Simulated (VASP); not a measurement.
Given:

```
CELL_PARAMETERS angstrom
      0.00000     2.45898     2.45898
      2.45898     0.00000     2.45898
      2.45898     2.45898     0.00000
ATOMIC_POSITIONS crystal
  Eu 0.00000 0.00000 0.00000
  O  0.50000 0.50000 0.50000
```

Method: r2SCAN+rVV10, VASP's PBE PAW potentials (set 64) (plane waves; VASP). Run with 520 eV cut-off, 8×8×8 Γ-centred mesh, Gaussian smearing of 0.050 eV, potentials Eu_2 O.

The 4f electrons are frozen in the core of the lanthanide potential, so 4f levels, which can set the real gap, and their magnetism are missing.

Question: Estimate the energy per atom (σ→0), band gap (on the k-mesh) with the smallest direct gap where there is one.

Answer: 
```json
{
 "band gap (on the k-mesh)": "3.06 eV",
 "smallest direct gap (on the k-mesh)": "3.06 eV",
 "energy per atom (σ→0)": "-19.925 eV/atom"
}
```

Only differences to runs with the same potentials and settings are physical.

The compound is EuO in the rock salt structure. It was relaxed first, which changed the volume by -12 %. The start is the result of an earlier pass.
